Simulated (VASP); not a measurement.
All values below come from PBEsol GGA, VASP's PBE PAW potentials (set 64) (plane waves; VASP).

VASP ran on this input.

POSCAR:
```
PmF3
6.503110
 -0.2856971511   0.2856971511   0.5000000000
  0.2856971511  -0.2856971511   0.5000000000
  0.2856971511   0.2856971511  -0.5000000000
Pm F
1 3
direct
 -0.0019330000  -0.0059830000   0.0000530000
  0.7553330000   0.2528920000   0.5015930000
  0.2455720000   0.7445030000   0.4931160000
  0.5010290000   0.5085880000   0.0052370000
```

### INCAR
```
# general
SYSTEM =PmF3
PREC   =Accurate
ENCUT  =400
LREAL  =.FALSE.
LASPH  =.TRUE.

# electronic loop
EDIFF  =1E-6
NELM   =100
ALGO   =Normal
LMAXMIX=6

# smearing
ISMEAR =-1
SIGMA  =0.01

# functional
GGA    =PS

# spin
ISPIN  =2

# ions
ISIF   =2

# output
LWAVE  =.FALSE.
LCHARG =.FALSE.
LORBIT =11
```

File KPOINTS:
```
Automatic mesh
0
Gamma
2 2 2
0 0 0
```

POTCAR, in this order: Pm F (PBE.64 set). Program: vasp_std. The INCAR's line for the spin-polarised start is left out here.

The resulting files:

OUTCAR:
```
 ion  position               nearest neighbor table
   1  0.998  0.994  0.000-   2 2.43   2 2.44   3 2.44   3 2.47   3 2.47   3 2.48   2 2.50   2 2.50
                             4 2.60   4 2.61   4 2.64   4 2.66
   2  0.755  0.253  0.502-   1 2.43   1 2.44   1 2.50   1 2.50
   3  0.246  0.745  0.493-   1 2.44   1 2.47   1 2.47   1 2.48
   4  0.501  0.509  0.005-   1 2.60   1 2.61   1 2.64   1 2.66
  LATTYP: Found a body centered tetragonal cell.
 ALAT       =     3.7158400000
 C/A-ratio  =     1.7501049561
 Subroutine PRICEL returns:
 Original cell was already a primitive cell.
 Subroutine GETGRP returns: Found  1 space group operations
The static configuration has the point symmetry C_1 .
The dynamic configuration has the point symmetry C_1 .
The overall configuration has the point symmetry C_1 .
 Subroutine INISYM returns: Found  1 space group operations
 Subroutine IBZKPT returns following result:
 Found      8 irreducible k-points:

 Following reciprocal coordinates:
            Coordinates               Weight
  0.000000  0.000000  0.000000      1.000000
  0.500000  0.000000  0.000000      1.000000
  0.000000  0.500000  0.000000      1.000000
  0.000000  0.500000  0.500000      1.000000
  0.500000  0.000000  0.500000      1.000000
  0.500000  0.500000  0.000000      1.000000
  0.000000  0.000000  0.500000      1.000000
  0.500000  0.500000  0.500000      1.000000
   k-points           NKPTS =      8   k-points in BZ     NKDIM =      8   number of bands    NBANDS=     24
   number of dos      NEDOS =    301   number of ions     NIONS =      4
   total plane-waves  NPLWV =  21952
   dimension x,y,z NGX =    28 NGY =   28 NGZ =   28
   dimension x,y,z NGXF=    56 NGYF=   56 NGZF=   56
   ions per type =               1   3
   PREC   = accura    normal or accurate (medium, high low for compatibility)
   ISTART =      0    job   : 0-new  1-cont  2-samecut
   ICHARG =      2    charge: 1-file 2-atom 10-const
   ISPIN  =      2    spin polarized calculation?
   LNONCOLLINEAR =      F non collinear calculations
...
```

OSZICAR:
```
...
DAV:  12    -0.289625355888E+02   -0.46830E-02   -0.74445E-03  1120   0.108E+00    0.294E-01
DAV:  13    -0.289627362065E+02   -0.20062E-03   -0.21278E-03  1216   0.280E-01    0.200E-01
DAV:  14    -0.289631121906E+02   -0.37598E-03   -0.37798E-03  1168   0.223E-01    0.180E-01
DAV:  15    -0.289632005848E+02   -0.88394E-04   -0.63339E-04  1176   0.102E-01    0.156E-01
DAV:  16    -0.289631008243E+02    0.99761E-04   -0.53248E-06   832   0.270E-02    0.155E-01
DAV:  17    -0.289634968815E+02   -0.39606E-03   -0.94485E-04  1064   0.142E-01    0.127E-01
DAV:  18    -0.289640113387E+02   -0.51446E-03   -0.50678E-03  1128   0.254E-01    0.113E-01
DAV:  19    -0.289644519465E+02   -0.44061E-03   -0.22835E-03  1056   0.167E-01    0.111E-01
DAV:  20    -0.289628234807E+02    0.16285E-02   -0.11259E-02  1000   0.430E-01    0.124E-01
DAV:  21    -0.289642065820E+02   -0.13831E-02   -0.55540E-03   968   0.325E-01    0.103E-01
DAV:  22    -0.289647917073E+02   -0.58513E-03   -0.15787E-02  1088   0.458E-01    0.145E-01
DAV:  23    -0.289653576131E+02   -0.56591E-03   -0.13150E-04   968   0.101E-01    0.100E-01
DAV:  24    -0.289642518832E+02    0.11057E-02   -0.51369E-03  1024   0.286E-01    0.109E-01
DAV:  25    -0.289652239648E+02   -0.97208E-03   -0.31923E-03   984   0.242E-01    0.949E-02
DAV:  26    -0.289652944723E+02   -0.70507E-04   -0.10989E-04   952   0.479E-02    0.869E-02
DAV:  27    -0.289649545463E+02    0.33993E-03   -0.52707E-04   984   0.978E-02    0.890E-02
DAV:  28    -0.289646360792E+02    0.31847E-03   -0.77686E-04   840   0.997E-02    0.921E-02
DAV:  29    -0.289642625754E+02    0.37350E-03   -0.12627E-03   968   0.125E-01    0.936E-02
DAV:  30    -0.289641791507E+02    0.83425E-04   -0.44774E-04   872   0.755E-02    0.887E-02
DAV:  31    -0.289642381823E+02   -0.59032E-04   -0.32688E-05   800   0.305E-02    0.835E-02
DAV:  32    -0.289642667352E+02   -0.28553E-04   -0.12522E-06   480   0.108E-02    0.822E-02
DAV:  33    -0.289642759367E+02   -0.92015E-05   -0.13316E-07   456   0.573E-03    0.819E-02
DAV:  34    -0.289642964894E+02   -0.20553E-04   -0.25669E-06   448   0.794E-03    0.818E-02
DAV:  35    -0.289643432369E+02   -0.46747E-04   -0.19574E-05   440   0.167E-02    0.819E-02
DAV:  36    -0.289644919759E+02   -0.14874E-03   -0.21470E-04   800   0.549E-02    0.834E-02
DAV:  37    -0.289645718663E+02   -0.79890E-04   -0.10367E-04   512   0.368E-02    0.855E-02
DAV:  38    -0.289642794938E+02    0.29237E-03   -0.43468E-04   864   0.871E-02    0.889E-02
DAV:  39    -0.289644753456E+02   -0.19585E-03   -0.12385E-04   720   0.504E-02    0.865E-02
DAV:  40    -0.289641648349E+02    0.31051E-03   -0.52456E-04   808   0.901E-02    0.896E-02
DAV:  41    -0.289642625028E+02   -0.97668E-04   -0.32754E-06   624   0.178E-02    0.863E-02
DAV:  42    -0.289644298178E+02   -0.16732E-03   -0.20291E-04   728   0.554E-02    0.867E-02
DAV:  43    -0.289644129013E+02    0.16917E-04   -0.18384E-06   448   0.112E-02    0.869E-02
DAV:  44    -0.289643564538E+02    0.56447E-04   -0.15121E-05   432   0.188E-02    0.870E-02
DAV:  45    -0.289643806608E+02   -0.24207E-04   -0.16902E-06   432   0.811E-03    0.868E-02
DAV:  46    -0.289641662108E+02    0.21445E-03   -0.28790E-04   768   0.647E-02    0.886E-02
DAV:  47    -0.289636308740E+02    0.53534E-03   -0.18489E-03  1064   0.156E-01    0.956E-02
DAV:  48    -0.289639759602E+02   -0.34509E-03   -0.10504E-04   880   0.626E-02    0.839E-02
DAV:  49    -0.289639724194E+02    0.35408E-05   -0.14061E-07   424   0.317E-03    0.838E-02
DAV:  50    -0.289639170537E+02    0.55366E-04   -0.23638E-05   416   0.176E-02    0.839E-02
DAV:  51    -0.289628616940E+02    0.10554E-02   -0.54193E-03   984   0.276E-01    0.105E-01
DAV:  52    -0.289620105164E+02    0.85118E-03   -0.71791E-03  1064   0.294E-01    0.117E-01
DAV:  53    -0.289626239259E+02   -0.61341E-03   -0.10342E-04  1000   0.784E-02    0.789E-02
DAV:  54    -0.289629256447E+02   -0.30172E-03   -0.50263E-04   912   0.975E-02    0.720E-02
DAV:  55    -0.289630901620E+02   -0.16452E-03   -0.51564E-04   816   0.800E-02    0.717E-02
DAV:  56    -0.289634891997E+02   -0.39904E-03   -0.43534E-03  1000   0.239E-01    0.895E-02
DAV:  57    -0.289637192819E+02   -0.23008E-03   -0.42486E-04  1056   0.843E-02    0.764E-02
DAV:  58    -0.289640487619E+02   -0.32948E-03   -0.19464E-03   880   0.155E-01    0.843E-02
DAV:  59    -0.289643530315E+02   -0.30427E-03   -0.13505E-03   864   0.126E-01    0.847E-02
DAV:  60    -0.289645758900E+02   -0.22286E-03   -0.68107E-04   984   0.922E-02    0.830E-02
DAV:  61    -0.289647325364E+02   -0.15665E-03   -0.37057E-04   840   0.683E-02    0.822E-02
DAV:  62    -0.289648817250E+02   -0.14919E-03   -0.32409E-04   768   0.626E-02    0.822E-02
DAV:  63    -0.289650169163E+02   -0.13519E-03   -0.26253E-04   808   0.562E-02    0.826E-02
DAV:  64    -0.289650187100E+02   -0.17936E-05   -0.15538E-05   544   0.225E-02    0.824E-02
DAV:  65    -0.289649763780E+02    0.42332E-04   -0.34029E-06   384   0.137E-02    0.829E-02
DAV:  66    -0.289648287724E+02    0.14761E-03   -0.13132E-04   568   0.442E-02    0.836E-02
DAV:  67    -0.289651333345E+02   -0.30456E-03   -0.53218E-04   784   0.936E-02    0.831E-02
DAV:  68    -0.289651145829E+02    0.18752E-04   -0.49586E-06   568   0.161E-02    0.827E-02
DAV:  69    -0.289651396195E+02   -0.25037E-04   -0.11868E-05   392   0.130E-02    0.829E-02
DAV:  70    -0.289649622196E+02    0.17740E-03   -0.16086E-04   640   0.515E-02    0.844E-02
DAV:  71    -0.289647513399E+02    0.21088E-03   -0.35002E-04   752   0.680E-02    0.854E-02
DAV:  72    -0.289648650581E+02   -0.11372E-03   -0.71745E-06   616   0.217E-02    0.820E-02
DAV:  73    -0.289648558287E+02    0.92294E-05   -0.15829E-06   384   0.670E-03    0.819E-02
DAV:  74    -0.289648766834E+02   -0.20855E-04   -0.17006E-06   384   0.698E-03    0.817E-02
DAV:  75    -0.289649278921E+02   -0.51209E-04   -0.20055E-05   384   0.169E-02    0.817E-02
DAV:  76    -0.289656789416E+02   -0.75105E-03   -0.11750E-02   992   0.411E-01    0.120E-01
DAV:  77    -0.289651717571E+02    0.50718E-03   -0.32459E-03   944   0.270E-01    0.911E-02
DAV:  78    -0.289650208236E+02    0.15093E-03   -0.46570E-04   800   0.764E-02    0.889E-02
DAV:  79    -0.289655482538E+02   -0.52743E-03   -0.12465E-03   936   0.148E-01    0.851E-02
DAV:  80    -0.289657142966E+02   -0.16604E-03   -0.37328E-04   816   0.675E-02    0.848E-02
DAV:  81    -0.289663706187E+02   -0.65632E-03   -0.91536E-03   992   0.357E-01    0.115E-01
DAV:  82    -0.289665603332E+02   -0.18971E-03   -0.39529E-05   808   0.712E-02    0.850E-02
DAV:  83    -0.289665647366E+02   -0.44034E-05   -0.17187E-05   616   0.222E-02    0.846E-02
DAV:  84    -0.289664525453E+02    0.11219E-03   -0.51166E-05   552   0.339E-02    0.858E-02
DAV:  85    -0.289665268428E+02   -0.74297E-04   -0.20837E-05   416   0.221E-02    0.849E-02
DAV:  86    -0.289663123955E+02    0.21445E-03   -0.22237E-04   888   0.625E-02    0.933E-02
DAV:  87    -0.289663769592E+02   -0.64564E-04   -0.23129E-06   448   0.145E-02    0.925E-02
DAV:  88    -0.289663970141E+02   -0.20055E-04   -0.15215E-06   384   0.765E-03    0.925E-02
DAV:  89    -0.289665592474E+02   -0.16223E-03   -0.19895E-04   704   0.548E-02    0.925E-02
DAV:  90    -0.289666119523E+02   -0.52705E-04   -0.54123E-05   384   0.269E-02    0.926E-02
DAV:  91    -0.289664087614E+02    0.20319E-03   -0.19651E-04   720   0.607E-02    0.942E-02
DAV:  92    -0.289666199615E+02   -0.21120E-03   -0.20047E-04   736   0.597E-02    0.927E-02
DAV:  93    -0.289664828575E+02    0.13710E-03   -0.75003E-05   632   0.389E-02    0.937E-02
DAV:  94    -0.289664468632E+02    0.35994E-04   -0.19554E-05   384   0.171E-02    0.936E-02
DAV:  95    -0.289665857796E+02   -0.13892E-03   -0.99555E-05   608   0.407E-02    0.927E-02
DAV:  96    -0.289667472538E+02   -0.16147E-03   -0.25587E-04   768   0.595E-02    0.926E-02
DAV:  97    -0.289667650619E+02   -0.17808E-04   -0.22675E-05   400   0.212E-02    0.925E-02
DAV:  98    -0.289665272474E+02    0.23781E-03   -0.27726E-04   744   0.707E-02    0.949E-02
DAV:  99    -0.289660256425E+02    0.50160E-03   -0.14272E-03  1056   0.141E-01    0.101E-01
DAV: 100    -0.289658960704E+02    0.12957E-03   -0.52322E-04   864   0.817E-02
   1 F= -.28965896E+02 E0= -.28965896E+02  d E =-.102514E-10  mag=     4.0000
```

OUTCAR:
```
------------------------ aborting loop EDIFF was not reached (unconverged)  ----------------------------
  FORCE on cell =-STRESS in cart. coord.  units (eV):
  Direction    XX          YY          ZZ          XY          YZ          ZX
  --------------------------------------------------------------------------------------
  Total       -4.4446012     -4.1172028     -3.5047108     -0.0007619      0.0600416     -0.0312808
  in kB     -158.6128127   -146.9290681   -125.0712982     -0.0271886      2.1426824     -1.1163059
  external PRESSURE =    -143.5377263 kB  Pullay stress =       0.0000000 kB
  volume of cell :       44.90
      direct lattice vectors                 reciprocal lattice vectors
    -1.857920000  1.857920000  3.251555000     0.000000000  0.269118154  0.153772580
     1.857920000 -1.857920000  3.251555000     0.269118154  0.000000000  0.153772580
     1.857920000  1.857920000 -3.251555000     0.269118154  0.269118154  0.000000000
 POSITION                                       TOTAL-FORCE (eV/Angst)
 -----------------------------------------------------------------------------------
     -0.00743      0.00762      6.47720        -0.050107     -0.015212      0.126942
     -0.00158      1.86541      1.64734        -0.001311     -0.075353     -0.082201
      1.84314     -0.01080      1.61589         0.119540      0.096188     -0.003910
      0.02377     -0.00431      3.26580        -0.068121     -0.005624     -0.040831
 -----------------------------------------------------------------------------------
    total drift:                                0.000058      0.000190     -0.000511
  FREE ENERGIE OF THE ION-ELECTRON SYSTEM (eV)
  ---------------------------------------------------
  free  energy   TOTEN  =       -28.9658960704 eV

  energy  without entropy=      -28.9658960703  energy(sigma->0) =      -28.96589607

 total charge

# of ion       s       p       d       f       tot
--------------------------------------------------
    1        1.977   5.627   0.327   4.120  12.052
    2        1.772   4.386   0.000   0.000   6.158
    3        1.772   4.385   0.000   0.000   6.158
    4        1.771   4.370   0.000   0.000   6.141
--------------------------------------------------
tot          7.293  18.768   0.327   4.120  30.509

 magnetization (x)

# of ion       s       p       d       f       tot
--------------------------------------------------
    1       -0.016  -0.002   0.017   3.960   3.960
    2       -0.001  -0.027   0.000   0.000  -0.028
    3       -0.001  -0.027   0.000   0.000  -0.028
    4       -0.000  -0.029   0.000   0.000  -0.029
--------------------------------------------------
tot         -0.018  -0.085   0.017   3.960   3.874
```
(Selected blocks of OUTCAR.)

stdout:
```
...
DAV:  81    -0.289663706187E+02   -0.65632E-03   -0.91536E-03   992   0.357E-01    0.115E-01
DAV:  82    -0.289665603332E+02   -0.18971E-03   -0.39529E-05   808   0.712E-02    0.850E-02
DAV:  83    -0.289665647366E+02   -0.44034E-05   -0.17187E-05   616   0.222E-02    0.846E-02
DAV:  84    -0.289664525453E+02    0.11219E-03   -0.51166E-05   552   0.339E-02    0.858E-02
DAV:  85    -0.289665268428E+02   -0.74297E-04   -0.20837E-05   416   0.221E-02    0.849E-02
DAV:  86    -0.289663123955E+02    0.21445E-03   -0.22237E-04   888   0.625E-02    0.933E-02
DAV:  87    -0.289663769592E+02   -0.64564E-04   -0.23129E-06   448   0.145E-02    0.925E-02
DAV:  88    -0.289663970141E+02   -0.20055E-04   -0.15215E-06   384   0.765E-03    0.925E-02
DAV:  89    -0.289665592474E+02   -0.16223E-03   -0.19895E-04   704   0.548E-02    0.925E-02
DAV:  90    -0.289666119523E+02   -0.52705E-04   -0.54123E-05   384   0.269E-02    0.926E-02
DAV:  91    -0.289664087614E+02    0.20319E-03   -0.19651E-04   720   0.607E-02    0.942E-02
DAV:  92    -0.289666199615E+02   -0.21120E-03   -0.20047E-04   736   0.597E-02    0.927E-02
DAV:  93    -0.289664828575E+02    0.13710E-03   -0.75003E-05   632   0.389E-02    0.937E-02
DAV:  94    -0.289664468632E+02    0.35994E-04   -0.19554E-05   384   0.171E-02    0.936E-02
DAV:  95    -0.289665857796E+02   -0.13892E-03   -0.99555E-05   608   0.407E-02    0.927E-02
DAV:  96    -0.289667472538E+02   -0.16147E-03   -0.25587E-04   768   0.595E-02    0.926E-02
DAV:  97    -0.289667650619E+02   -0.17808E-04   -0.22675E-05   400   0.212E-02    0.925E-02
DAV:  98    -0.289665272474E+02    0.23781E-03   -0.27726E-04   744   0.707E-02    0.949E-02
DAV:  99    -0.289660256425E+02    0.50160E-03   -0.14272E-03  1056   0.141E-01    0.101E-01
DAV: 100    -0.289658960704E+02    0.12957E-03   -0.52322E-04   864   0.817E-02

 -----------------------------------------------------------------------------
|                                                                             |
|           W    W    AA    RRRRR   N    N  II  N    N   GGGG   !!!           |
|           W    W   A  A   R    R  NN   N  II  NN   N  G    G  !!!           |
|           W    W  A    A  R    R  N N  N  II  N N  N  G       !!!           |
|           W WW W  AAAAAA  RRRRR   N  N N  II  N  N N  G  GGG   !            |
|           WW  WW  A    A  R   R   N   NN  II  N   NN  G    G                |
|           W    W  A    A  R    R  N    N  II  N    N   GGGG   !!!           |
|                                                                             |
|     The electronic self-consistency was not achieved in the given           |
|     number of steps (NELM). The forces and other quantities evaluated       |
|     might not be reliable so examine the results carefully. If you find     |
|     spurious results, we suggest increasing NELM, if you were close to      |
|     convergence or switching to a different ALGO or adjusting the           |
|     density mixing parameters otherwise.                                    |
|                                                                             |
 -----------------------------------------------------------------------------

   1 F= -.28965896E+02 E0= -.28965896E+02  d E =-.102514E-10  mag=     4.0000
```

The run did not converge; its last values are not results.

At this cut-off the stress carries a Pulay error, which pulls relaxed volumes low.  The run has a spin-polarised start. Other spin orders were not tried in this run.

The structure comes from a computed database's PmF3 entry; how it stands against other phases isn't given here. The cell was not relaxed at this level, atoms are displaced from their ideal sites. The k-mesh is coarse (spacing up to 1.20 per Å, 2π included), so the numbers may not be converged in it. The run is one of a series of settings (KPOINTS 2×2×2 Γ-centred mesh against the base run), some of them coarse on purpose.
